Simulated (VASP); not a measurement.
# FeI2 in VASP: single point with HSE06

Aim: the single point of FeI2 with HSE06.

All numbers are computed with VASP 6.6.1; they aren't measurements. Logs are shortened: lines on timing, memory, paths and dates and some standing lists are left out, and cuts for length are marked.

### Step 1. The cell of the first run

The cell holds a slab with vacuum, 3 atoms: a = 3.714 Å, b = 3.714 Å, c = 29.700 Å, α = 90.00°, β = 90.00°, γ = 120.00°.

### Step 2. Single point, HSE06

The input, POSCAR:

```
FeI2
1.0
    3.7135510632      0.0000000000      0.0000000000
   -1.8567755316      3.2160295590      0.0000000000
    0.0000000000      0.0000000000     29.7000000000
Fe I
1 2
Direct
    0.3333333333      0.6666666667      0.5000000000
    0.6666666667      0.3333333333      0.5548707597
    0.6666666667      0.3333333333      0.4451292403
```

The input, INCAR.step1:

```
  ALGO = Normal
  DIPOL = 0.5 0.5 0.500
  EDIFF = 1E-5
  ENCUT = 520
  GGA = PE
  IDIPOL = 3
  ISIF = 2
  ISMEAR = 0
  LASPH = True
  LCHARG = False
  LDIPOL = True
  LREAL = False
  LUSENCCL = False
  LWAVE = True
  NBANDS = 18
  NELM = 80
  PREC = Accurate
  SIGMA = 0.01
```

The input, INCAR.step2:

```
  ALGO = Normal
  DIPOL = 0.5 0.5 0.500
  EDIFF = 1E-6
  ENCUT = 520
  GGA = PE
  HFSCREEN = 0.2079
  IDIPOL = 3
  ISIF = 2
  ISMEAR = 0
  ISTART = 1
  LASPH = True
  LCHARG = False
  LDIPOL = True
  LHFCALC = True
  LREAL = False
  LUSENCCL = False
  LWAVE = False
  NBANDS = 18
  NELM = 80
  PREC = Accurate
  PRECFOCK = Normal
  SIGMA = 0.01
```

The input, KPOINTS:

```
k-points
0
Gamma
  3 3 1
```

Potentials or basis: VASP PAW PBE potentials, release 64 (Fe, I).

Run with:

```sh
$ cat potpaw_PBE.64/Fe/POTCAR potpaw_PBE.64/I/POTCAR > POTCAR
$ cp INCAR.step1 INCAR
$ mpirun -np 1 vasp_std > vasp.out
$ cp INCAR.step2 INCAR
$ mpirun -np 1 vasp_std > vasp.out
```

OUTCAR:

```text
EDIFF = 1E-6
   ENCUT = 520
   GGA = PE
   HFSCREEN = 0.2079
   ISIF = 2
   ISMEAR = 0
   ISTART = 1
   LASPH = True
   LHFCALC = True
   LREAL = False
   NELM = 80
   PREC = Accurate
   PRECFOCK = Normal

 ion  position               nearest neighbor table
   1  0.333  0.667  0.500-   2 2.69   3 2.69   2 2.69   3 2.69   2 2.69   3 2.69
   2  0.667  0.333  0.555-   1 2.69   1 2.69   1 2.69   3 3.26
   3  0.667  0.333  0.445-   1 2.69   1 2.69   1 2.69   2 3.26

  LATTYP: Found a hexagonal cell.
 ALAT       =     3.7135510632
 C/A-ratio  =     7.9977357237

  Lattice vectors:

 A1 = (   3.7135510632,   0.0000000000,   0.0000000000)
 A2 = (  -1.8567755316,   3.2160295590,   0.0000000000)
 A3 = (   0.0000000000,   0.0000000000,  29.7000000000)

Analysis of symmetry for initial positions (statically):
=====================================================================
 Subroutine PRICEL returns:
 Original cell was already a primitive cell.

 Routine SETGRP: Setting up the symmetry group for a
 hexagonal supercell.

 Subroutine GETGRP returns: Found 12 space group operations
 (whereof 12 operations were pure point group operations)
 out of a pool of 24 trial point group operations.

The static configuration has the point symmetry D_3h.

Analysis of symmetry for dynamics (positions and initial velocities):
=====================================================================
 Subroutine PRICEL returns:
 Original cell was already a primitive cell.

 Routine SETGRP: Setting up the symmetry group for a
 hexagonal supercell.

 Subroutine GETGRP returns: Found 12 space group operations
 (whereof 12 operations were pure point group operations)
 out of a pool of 24 trial point group operations.

The dynamic configuration has the point symmetry D_3h.

 Subroutine INISYM returns: Found 12 space group operations
 (whereof 12 operations are pure point group operations),
 and found     1 'primitive' translations

----------------------------------------------------------------------------------------

                                     Primitive cell

  volume of cell :     354.7038

  direct lattice vectors                    reciprocal lattice vectors
     3.713551063  0.000000000  0.000000000     0.269284031  0.155471208 -0.000000000
    -1.856775532  3.216029559  0.000000000     0.000000000  0.310942416  0.000000000
     0.000000000  0.000000000 29.700000000     0.000000000 -0.000000000  0.033670034

  length of vectors
     3.713551063  3.713551063 29.700000000     0.310942416  0.310942416  0.033670034

  position of ions in fractional coordinates (direct lattice)
     0.333333333  0.666666667  0.500000000
     0.666666667  0.333333333  0.554870760
     0.666666667  0.333333333  0.445129240

  ion indices of the primitive-cell ions
   primitive index   ion index
                 1           1
                 2           2
                 3           3

----------------------------------------------------------------------------------------

 KPOINTS: k-points

Automatic generation of k-mesh.
 Grid dimensions read from file:
 generate k-points for:    3    3    1

 Generating k-lattice:

  Cartesian coordinates                     Fractional coordinates (reciprocal lattice)
     0.089761344  0.051823736 -0.000000000     0.333333333  0.000000000  0.000000000
     0.000000000  0.103647472  0.000000000     0.000000000  0.333333333  0.000000000
     0.000000000 -0.000000000  0.033670034     0.000000000  0.000000000  1.000000000

  Length of vectors
     0.103647472  0.103647472  0.033670034

  Shift w.r.t. Gamma in fractional coordinates (k-lattice)
     0.000000000  0.000000000  0.000000000

 Subroutine IBZKPT returns following result:
 ===========================================

 Found      3 irreducible k-points:

 Following reciprocal coordinates:
            Coordinates               Weight
  0.000000  0.000000  0.000000      1.000000
  0.333333  0.000000  0.000000      6.000000
  0.333333  0.333333  0.000000      2.000000
   k-points           NKPTS =      3   k-points in BZ     NKDIM =      9   number of bands    NBANDS=     18
   number of dos      NEDOS =    301   number of ions     NIONS =      3
   total plane-waves  NPLWV = 175616
   dimension x,y,z NGX =    28 NGY =   28 NGZ =  224
   dimension x,y,z NGXF=    56 NGYF=   56 NGZF=  448
   ions per type =               1   2
   NGX,Y,Z   is equivalent  to a cutoff of  12.53, 12.53, 12.54 a.u.
   NGXF,Y,Z  is equivalent  to a cutoff of  25.07, 25.07, 25.08 a.u.
 SYSTEM =  unknown system
   PREC   = accura    normal or accurate (medium, high low for compatibility)
   ISTART =      1    job   : 0-new  1-cont  2-samecut
   ICHARG =      0    charge: 1-file 2-atom 10-const
   ISPIN  =      1    spin polarized calculation?
   LNONCOLLINEAR =      F non collinear calculations
   LSORBIT =      F    spin-orbit coupling
   LASPH  =      T    aspherical Exc in radial PAW
   ENCUT  =  520.0 eV  38.22 Ry    6.18 a.u.   6.90  6.90 55.22*2*pi/ulx,y,z
   NELM   =     80;   NELMIN=  2; NELMDL=  0     # of ELM steps
   EDIFF  = 0.1E-05   stopping-criterion for ELM
   LREAL  =      F    real-space projection
   EDIFFG = 0.1E-04   stopping-criterion for IOM
   NSW    =      0    number of steps for IOM
   IBRION =     -1    ionic relax: 0-MD 1-quasi-New 2-CG
   NFREE  =      0    steps in history (QN), initial steepest desc. (CG)
   ISIF   =      2    stress and relaxation
   ISYM   =      3    0-nonsym 1-usesym 2-fastsym
   POTIM  = 0.5000    time-step for ionic-motion
   TEBEG  =    0.0;   TEEND  =   0.0 temperature during run
   PSTRESS=    0.0 pullay stress
   NELECT =      22.0000    total number of electrons
   NUPDOWN=      -1.0000    fix difference up-down
   EMIN   =  10.00;   EMAX   =-10.00  energy-range for DOS
   EFERMI =   0.00;   METHOD = LEGACY
   ISMEAR =     0;   SIGMA  =   0.01  broadening in eV -4-tet -1-fermi 0-gaus
   EFERMI_NEDOS =   21; number of points for ismear=-14 and -15
   IALGO  =     38    algorithm
   IMIX   =      1    mixing-type and parameters
     AMIX     =   0.40;   BMIX     =  1.00
     AMIX_MAG =   1.60;   BMIX_MAG =  1.00
  volume/ion in A,a.u.               =     118.23       797.89
  Fermi-wavevector in a.u.,A,eV,Ry     =   0.648028  1.224595  5.713634  0.419940
  Thomas-Fermi vector in A             =   1.716528
   LORBIT       =      0    0 simple, 1 ext, 2 COOP (PROOUT), +10 PAW based schemes
   GGA     = PE    functional components
   LHFCALC =     T    Hartree Fock is set to
   PRECFOCK=normal    Normal, Fast or Accurate (Low or Medium for compatibility)
   ENCUT4O =  -1.0   cutoff for four orbital integrals eV
   NKREDX  =     1    reduce k-point grid by
   NKREDY  =     1    reduce k-point grid by
   NKREDZ  =     1    reduce k-point grid by
   AEXX    =    0.2500 exact exchange contribution
   HFSCREEN=    0.2079 screening length (either q_TF or 0.3 A-1)
   HFSCREENC=   0.2079 screening length for correlation (either q_TF or 0.3 A-1)
   ENCUTFOCK=  -1.0 apply spherical cutoff to Coloumb kernel
   IVDW    =     0    specifies the selected vdW correction
   LEPSILON=     F    determine dielectric tensor
   LRPA    =     F    only Hartree local field effects (RPA)
 non-spin polarized calculation
 Gauss-broadening in eV      SIGMA  =   0.01
  energy-cutoff  :      520.00
  volume of cell :      354.70
 maximum number of plane-waves:      9567
 NGX is ok and might be reduce to    28
  NGX = 24; NGY = 24; NGZ =168

 number of electron      22.0000009 magnetization

 dipolmoment           0.000000      0.000000      0.000000 electrons x Angstroem

 Free energy of the ion-electron system (eV)
  ---------------------------------------------------
  ext. energy  EPLUGINS =         0.00000000
  ---------------------------------------------------
  free energy    TOTEN  =       -13.90158384 eV

  energy without entropy =      -13.90158384  energy(sigma->0) =      -13.90158384

 E-fermi :  -2.1787     XC(G=0):  -2.2355

 val. band max:       -2.2249010089   @ k =   0.0000   0.0000   0.0000
 cond. band min:      -1.0099335603   @ k =   0.0000   0.0000   0.0000
 fundamental gap:      1.2149674486
 Fermi energy:        -2.1786695488

 k-point     1 :       0.0000    0.0000    0.0000
  band No.  band energies     occupation
      1     -18.4909      2.00000
      2     -17.4692      2.00000
      3      -8.9180      2.00000
      4      -5.6323      2.00000
      5      -5.6323      2.00000
      6      -5.3664      2.00000
[... 10 lines left out ...]
     17       2.4954      0.00000
     18       2.6719      0.00000

 k-point     2 :       0.3333    0.0000    0.0000
  band No.  band energies     occupation
      1     -17.6442      2.00000
      2     -16.7417      2.00000
      3      -8.4810      2.00000
      4      -7.9675      2.00000
      5      -7.3141      2.00000
      6      -5.5412      2.00000
[... 10 lines left out ...]
     17       3.4786      0.00000
     18       3.7433      0.00000

 k-point     3 :       0.3333    0.3333    0.0000
  band No.  band energies     occupation
      1     -17.1082      2.00000
      2     -16.2872      2.00000
      3      -8.5545      2.00000
      4      -7.9115      2.00000
      5      -7.5036      2.00000
      6      -7.4078      2.00000
[... 10 lines left out ...]
     17       5.5161      0.00000
     18       5.7053      0.00000

------------------------ aborting loop because EDIFF is reached ----------------------------------------

 vacuum level on the upper side and lower side of the slab       (xc-potential included)        -0.124        -0.124

  FORCE on cell =-STRESS in cart. coord.  units (eV):
  Direction    XX          YY          ZZ          XY          YZ          ZX
  --------------------------------------------------------------------------------------
  -------------------------------------------------------------------------------------
  Total        1.0059218      1.0059218      0.1771010      0.0000000      0.0000000      0.0000000
  in kB        4.5436925      4.5436925      0.7999553      0.0000000      0.0000000      0.0000000
  external PRESSURE =       3.2957801 kB  Pullay stress =       0.0000000 kB

 VOLUME and BASIS-vectors are now :
 -----------------------------------------------------------------------------
  energy-cutoff  :      520.00
  volume of cell :      354.70
      direct lattice vectors                 reciprocal lattice vectors
     3.713551063  0.000000000  0.000000000     0.269284031  0.155471208 -0.000000000
    -1.856775532  3.216029559  0.000000000     0.000000000  0.310942416  0.000000000
     0.000000000  0.000000000 29.700000000     0.000000000 -0.000000000  0.033670034

 POSITION                                       TOTAL-FORCE (eV/Angst)
 -----------------------------------------------------------------------------------
     -0.00000      2.14402     14.85000         0.000000      0.000000      0.000000
      1.85678      1.07201     16.47966        -0.000000     -0.000000      0.047007
      1.85678      1.07201     13.22034        -0.000000     -0.000000     -0.047007
 -----------------------------------------------------------------------------------
    total drift:                                0.000002      0.000002      0.000000

  FREE ENERGIE OF THE ION-ELECTRON SYSTEM (eV)
  ---------------------------------------------------
  free  energy   TOTEN  =       -13.9015838385 eV

  energy  without entropy=      -13.9015838385  energy(sigma->0) =      -13.90158384

 vacuum level on the upper side and lower side of the slab         2.216         2.216
```

It took 2 min on 1 × NVIDIA H100 80GB with 1 thread of AMD EPYC 7R13 (Zen 3), shared host; peak memory 1.4 GiB.

What came out:

```
Free energy            : -13.9016 eV
Largest force          : 0.047 eV/Å
Band gap on the k mesh : 1.22 eV
```

Forces on the atoms (eV/Å):
```
Fe   0.000  0.000  0.000
I    0.000  0.000  0.047
I    0.000  0.000 -0.047
```

Caveat: the k points lie up to 0.65 Å⁻¹ apart; the PAW data sets were made with another functional, which shifts forces and pressure a little; spin-orbit coupling is left out, which moves the levels of the heavy elements. Spin polarisation is off, so any magnetic state and its effect on volume and gap are missing.
